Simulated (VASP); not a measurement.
Here is the system:

```
CELL_PARAMETERS angstrom
      3.94786     0.00000     0.00000
      0.00000     3.94786     0.00000
      0.00000     0.00000     3.94786
ATOMIC_POSITIONS crystal
  Na 0.00000 0.00000 0.00000
  Ta 0.50000 0.50000 0.50000
  O  0.50000 0.00000 0.50000
  O  0.00000 0.50000 0.50000
  O  0.50000 0.50000 0.00000
```

The numbers are results of r2SCAN meta-GGA, VASP's PBE PAW potentials (set 64) (plane waves; VASP), not measurements. Numerical set-up: 520 eV cut-off, 6×6×6 Γ-centred mesh, tetrahedra with Blöchl corrections, potentials Na_pv Ta_pv O.

Unless said otherwise, spin-orbit coupling is left out, though it shifts the bands of the heavy elements here.

Task: Predict the energy per atom (σ→0), band gap (over mesh and band path) with the smallest direct gap where there is one.

Result: 
band gap (over mesh and band path): 2.76 eV
smallest direct gap (over mesh and band path): 3.54 eV
energy per atom (σ→0): -1629.9 kJ/mol-atom

The absolute energy has meaning only against runs of the same code, potentials and settings.

The structure comes from a computed database's NaTaO3 entry (Pm-3m); how it stands against other phases isn't given here. The cell was not relaxed at this level.
